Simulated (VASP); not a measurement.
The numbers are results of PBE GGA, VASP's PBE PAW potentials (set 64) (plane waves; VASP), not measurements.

A VASP calculation is set up with these files.

### INCAR
```
# general
SYSTEM     = Ti24O47
PREC       = Normal
ENCUT      = 400   # plane-wave cut-off (eV)
LREAL      = Auto   # projection in real space or not
LASPH      = .TRUE.
ISYM       = 0
NELECT     = 379.0

# electronic loop
EDIFF      = 1E-6
NELM       = 100
NELMIN     = 4
ALGO       = Fast   # Davidson, then RMM-DIIS
LMAXMIX    = 4   # l cut-off of mixed one-centre charges

# smearing
ISMEAR     = 0
SIGMA      = 0.05

# functional
GGA        = PE   # PBE

# spin
ISPIN      = 2   # spin-polarised
NUPDOWN    = 1

# output
LWAVE      = .TRUE.
LCHARG     = .FALSE.
LORBIT     = 11   # lm-projected

# other
LHYPERFINE = .TRUE.
```

### POSCAR
```
Ti24O47
1
    9.3140107706     0.0000000000     0.0000000000
    0.0000000000     9.3140107706     0.0000000000
    0.0000000000     0.0000000000     8.9087617587
Ti O
24 47
Direct
  0.2487321246   0.2512035672   0.0000256340
  0.9943248766   0.0055243990   0.1624884785
  0.2496493069   0.2510052821   0.3334062550
  0.9945668237   0.0058218200   0.5048342659
  0.2488659258   0.2513557897   0.6671306339
  0.0089002821   0.9915261417   0.8336178107
  0.2509376238   0.7492926234   0.0025687114
  0.9990639167   0.4994790326   0.1672580504
  0.2293184499   0.7711980942   0.3336165637
  0.9992807861   0.4996572873   0.4999019179
  0.2508940362   0.7493145034   0.6649958922
  0.9998194888   0.5022753582   0.8335809994
  0.7570293176   0.2431468526   0.9979870064
  0.5009506950   0.0013151509   0.1672909666
  0.7515762537   0.2490248106   0.3337073340
  0.5007695698   0.0011864873   0.4998418415
  0.7570509492   0.2431564274   0.6692214337
  0.4978308703   0.0003223311   0.8336043593
  0.7489009076   0.7514364080   0.9999884374
  0.5172825038   0.4828483704   0.1478541423
  0.7490000152   0.7503081162   0.3336935077
  0.5172167738   0.4828633447   0.5193129665
  0.7490511601   0.7516227698   0.6671419785
  0.4902136966   0.5101690218   0.8336443903
  0.3492032770   0.3547053376   0.1694558912
  0.1502365360   0.1525845913   0.1666136749
  0.3997398490   0.0975290031   0.0011092526
  0.0972721512   0.4021228451   0.0006438796
  0.3491604300   0.3547402422   0.4976911372
  0.1502304507   0.1525707224   0.5005792672
  0.3989322621   0.0973950547   0.3335988206
  0.0944130345   0.3994704536   0.3336073843
  0.3481785330   0.3504411402   0.8335744767
  0.1514457685   0.1511522361   0.8335625331
  0.3997384056   0.0975611434   0.6660881960
  0.0972802750   0.4021181961   0.6665763806
  0.3528677303   0.8407553443   0.1727132381
  0.1595631015   0.6474544446   0.1728110263
  0.4043075770   0.5958842065   0.0067099581
  0.1017086778   0.8985763879   0.0046117038
  0.3528586418   0.8407522410   0.4945685089
  0.1595764105   0.6474648359   0.4944182966
  0.0922903119   0.9080120810   0.3336487247
  0.3509551024   0.8439889345   0.8335730207
  0.1562625978   0.6493565971   0.8336373516
  0.4042803515   0.5959762458   0.6605274577
  0.1017117764   0.8985702262   0.6626512555
  0.8438929545   0.3518631984   0.1664138666
  0.6484983400   0.1564149171   0.1665160952
  0.9021305423   0.0982225880   0.9967208715
  0.6016736516   0.3984262343   0.9897058822
  0.8439294917   0.3518488132   0.5008348042
  0.6484764453   0.1563932435   0.5006843999
  0.8975835611   0.1028287040   0.3336560117
  0.5898826788   0.4104633568   0.3336089312
  0.8489226724   0.3484622648   0.8336020436
  0.6518944705   0.1512128975   0.8336310534
  0.9021155326   0.0981786431   0.6705558023
  0.6016238277   0.3984328743   0.6774967513
  0.8476358620   0.8500452963   0.1666971472
  0.6454914759   0.6510304185   0.1693828114
  0.9027713991   0.6006340037   0.0011535636
  0.5981662663   0.9029207994   0.0006372450
  0.8476836801   0.8500374377   0.5005346817
  0.6454946106   0.6510534762   0.4977724556
  0.9028097661   0.6013477182   0.3336011472
  0.6008634173   0.9058500982   0.3336137910
  0.8491111003   0.8488311368   0.8336571351
  0.6498593246   0.6519464165   0.8336228621
  0.9028005358   0.6006394046   0.6660929710
  0.5981427881   0.9029555587   0.6665596627
```

**KPOINTS**
```
Automatic mesh
0
Gamma
1 1 1
0 0 0
```

POTCAR, in this order: Ti O (PBE.64 set). Program: vasp_gam. Read from the step before: WAVECAR. The INCAR's line for the spin-polarised start is left out here.

Output of the run:

OSZICAR:
```
       N       E                     dE             d eps       ncg     rms          rms(c)
DAV:   1    -0.621739608955E+03   -0.62174E+03   -0.37002E-04  1491   0.664E-02    0.555E-02
RMM:   2    -0.621739628997E+03   -0.20043E-04   -0.82703E-04  1115   0.610E-02    0.106E-01
RMM:   3    -0.621739554594E+03    0.74403E-04   -0.20526E-04   991   0.437E-02    0.224E-02
RMM:   4    -0.621739551483E+03    0.31113E-05   -0.44697E-05  1080   0.143E-02    0.148E-02
RMM:   5    -0.621739550944E+03    0.53892E-06   -0.17081E-05  1026   0.875E-03    0.875E-03
RMM:   6    -0.621739550569E+03    0.37482E-06   -0.28127E-06   736   0.425E-03
   1 F= -.62173955E+03 E0= -.62173426E+03  d E =-.105808E-01  mag=     1.0000
```

File OUTCAR:
```
------------------------ aborting loop because EDIFF is reached ----------------------------------------
  FORCE on cell =-STRESS in cart. coord.  units (eV):
  Direction    XX          YY          ZZ          XY          YZ          ZX
  --------------------------------------------------------------------------------------
  Total      -11.0694115    -11.0897672     -9.6427572    -10.4905940      0.0004424     -0.0030198
  in kB      -22.9479713    -22.9901707    -19.9903776    -21.7480260      0.0009171     -0.0062602
  external PRESSURE =     -21.9761732 kB  Pullay stress =       0.0000000 kB
  volume of cell :      772.84
      direct lattice vectors                 reciprocal lattice vectors
     9.314010771  0.000000000  0.000000000     0.107365132  0.000000000  0.000000000
     0.000000000  9.314010771  0.000000000     0.000000000  0.107365132  0.000000000
     0.000000000  0.000000000  8.908761759     0.000000000  0.000000000  0.112249045
 POSITION                                       TOTAL-FORCE (eV/Angst)
 -----------------------------------------------------------------------------------
      2.31669      2.33971      0.00023        -0.003460      0.015580     -0.019522
      9.26115      0.05145      1.44757        -0.002298     -0.009818     -0.005123
      2.32524      2.33787      2.97024         0.000899      0.005482      0.012196
      9.26341      0.05422      4.49745         0.005143     -0.009942      0.001792
      2.31794      2.34113      5.94331        -0.004353      0.008683      0.002818
      0.08290      9.23509      7.42650        -0.010555     -0.001500      0.000273
      2.33724      6.97892      0.02288        -0.005463      0.002584      0.011157
      9.30529      4.65215      1.49006        -0.004152      0.010124     -0.003371
      2.13587      7.18295      2.97211        -0.007126     -0.003842      0.004977
      9.30731      4.65381      4.45351        -0.006896      0.003034      0.002717
      2.33683      6.97912      5.92429         0.000843      0.000662     -0.021299
      9.31233      4.67820      7.42617        -0.007787      0.017949      0.004684
      7.05098      2.26467      8.89083         0.005689     -0.005817     -0.003202
      4.66586      0.01225      1.49036        -0.002403      0.001940      0.000784
      7.00019      2.31942      2.97292         0.002948     -0.011648      0.003381
      4.66417      0.01105      4.45297        -0.002608     -0.000394      0.010509
      7.05118      2.26476      5.96193        -0.003497      0.004747      0.000657
      4.63680      0.00300      7.42638        -0.007257      0.006007     -0.001908
      6.97527      6.99889      8.90866        -0.003341      0.008078     -0.006125
      4.81797      4.49725      1.31720         0.009310     -0.010061     -0.006606
      6.97619      6.98838      2.97280         0.003350      0.005106     -0.007843
      4.81736      4.49739      4.62644         0.008980     -0.008106      0.025487
      6.97667      7.00062      5.94341        -0.006810      0.007506      0.010135
      4.56586      4.75172      7.42674        -0.002270      0.000129     -0.011172
      3.25248      3.30373      1.50964        -0.001473     -0.000335     -0.004431
      1.39930      1.42117      1.48432        -0.001482     -0.007976      0.005701
      3.72318      0.90839      0.00988         0.001224      0.001150      0.002254
      0.90599      3.74538      0.00574        -0.000203     -0.002144      0.000004
      3.25208      3.30405      4.43381         0.001031      0.001290      0.004396
      1.39925      1.42105      4.45954         0.001406     -0.004076     -0.006214
      3.71566      0.90714      2.97195        -0.004595     -0.001838     -0.002476
      0.87936      3.72067      2.97203         0.014499     -0.001501     -0.000983
      3.24294      3.26401      7.42612         0.001285     -0.001439      0.003615
      1.41057      1.40783      7.42601        -0.005873      0.004540      0.001365
      3.72317      0.90869      5.93402         0.002768     -0.000015     -0.000485
      0.90607      3.74533      5.93837        -0.002049     -0.000190     -0.000059
      3.28661      7.83080      1.53866         0.003382     -0.002190     -0.002435
      1.48617      6.03040      1.53953         0.005617     -0.000217     -0.005398
      3.76573      5.55007      0.05978        -0.000446      0.002325      0.001971
      0.94732      8.36935      0.04108        -0.001167      0.002886      0.000407
      3.28653      7.83078      4.40599         0.000607     -0.002689     -0.003594
      1.48630      6.03049      4.40465         0.003775     -0.002063      0.003553
      0.85959      8.45723      2.97240         0.006262     -0.003285     -0.001305
      3.26880      7.86092      7.42610        -0.000795      0.001667      0.006579
      1.45543      6.04811      7.42668        -0.000967     -0.001551      0.002390
      3.76547      5.55093      5.88448         0.008682     -0.009552      0.000703
      0.94734      8.36929      5.90340        -0.006620      0.005912     -0.000986
      7.86003      3.27726      1.48254         0.005576     -0.005066      0.000631
      6.04012      1.45685      1.48345         0.002301     -0.007863     -0.001848
      8.40245      0.91485      8.87955        -0.000775      0.001082      0.004794
      5.60399      3.71095      8.81705        -0.007806      0.010034      0.006319
      7.86037      3.27712      4.46182         0.004587     -0.004595      0.000373
      6.03992      1.45665      4.46048         0.006179     -0.005108      0.004231
      8.36010      0.95775      2.97246         0.008933     -0.009484     -0.003298
      5.49417      3.82306      2.97204        -0.004902      0.004668     -0.000014
      7.90687      3.24558      7.42636         0.007835     -0.004941      0.000799
      6.07175      1.40840      7.42662         0.004767     -0.006052     -0.000565
      8.40231      0.91444      5.97382        -0.005186      0.004140     -0.002415
      5.60353      3.71101      6.03566        -0.008483      0.012329     -0.014022
      7.89489      7.91733      1.48507         0.006582      0.001343      0.002045
      6.01211      6.06370      1.50899        -0.002748     -0.001914      0.000405
      8.40842      5.59431      0.01028         0.002957     -0.007431     -0.000627
      5.57133      8.40981      0.00568        -0.004587      0.008068      0.000798
      7.89533      7.91726      4.45914         0.004523      0.000444     -0.003594
      6.01214      6.06392      4.43454        -0.002866     -0.002549      0.004139
      8.40878      5.60096      2.97197         0.005434     -0.000332      0.000464
      5.59645      8.43710      2.97209        -0.005815     -0.012375     -0.002905
      7.90863      7.90602      7.42685        -0.003837      0.008837     -0.003826
      6.05280      6.07224      7.42655         0.003074      0.002403     -0.002233
      8.40869      5.59436      5.93406         0.000377     -0.005185     -0.001593
      5.57111      8.41014      5.93822         0.002125      0.004356      0.001977
 -----------------------------------------------------------------------------------
    total drift:                                0.023582     -0.045235      0.009217
  FREE ENERGIE OF THE ION-ELECTRON SYSTEM (eV)
  ---------------------------------------------------
  free  energy   TOTEN  =      -621.7395505691 eV

  energy  without entropy=     -621.7289697508  energy(sigma->0) =     -621.73426016

 total charge

# of ion       s       p       d       tot
------------------------------------------
    1        0.522   1.002   2.530   4.054
    2        0.535   1.012   2.581   4.128
    3        0.526   1.014   2.536   4.076
    4        0.535   1.013   2.582   4.130
    5        0.522   1.003   2.529   4.054
    6        0.522   0.981   2.571   4.074
    7        0.528   1.017   2.539   4.084
    8        0.528   1.025   2.544   4.097
    9        0.574   1.023   2.777   4.375
   10        0.528   1.025   2.544   4.096
   11        0.528   1.018   2.540   4.086
   12        0.526   1.022   2.539   4.087
   13        0.543   1.045   2.606   4.194
...
```
(Selected blocks of OUTCAR.)

At this cut-off the stress carries a Pulay error, which pulls relaxed volumes low. The cell is charged, with a uniform compensating background.  The supercell is sampled at Γ alone, which is coarse: total energies, pressure and levels can be off, energies of defects by several tenths of an eV. The run has a spin-polarised start.

The cell is a supercell of rutile TiO2 with one oxygen atom removed, in charge state -1. The total moment is held at 1 μB, and PBE tends to spread the excess electrons over many Ti atoms instead of localising them.
